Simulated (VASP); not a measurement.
## MgBr₂ (space group P-3m1): computed properties

The numbers are results of PBEsol GGA, VASP's PBE PAW potentials (set 64) (plane waves; VASP), not measurements.

- space group = P-3m1 (164)
- cell = a = b = 3.8137 Å, c = 6.4494 Å, α = β = 90.00°, γ = 120.00°
- volume per atom = 27.08 Å^3/atom
- band gap (over mesh and band path) = 4.37 eV
- smallest direct gap (over mesh and band path) = 4.37 eV
- band-edge character = direct, Γ to Γ
- density = 3.76 g/cm³
- optical Γ-point spectrum = 92 (×2), 145, 207 (×2), 306 cm⁻¹

```xyz
3
Lattice="3.8137 0.0000 0.0000 -1.9068 3.3027 0.0000 0.0000 0.0000 6.4494" Properties=species:S:1:pos:R:3 pbc="T T T"
Mg     0.0000     0.0000     0.0000
Br     0.0000     2.2018     1.5046
Br     1.9068     1.1009     4.9448
```

Without a dispersion term in the relaxation, distances and binding between the weakly bound layers, chains or molecules are unreliable, and so is what depends on them.

The structure comes from a computed database's MgBr2 entry (P-3m1); how it stands against other phases isn't given here. It was relaxed first. Symmetry was kept, so distortions that lower it aren't found.
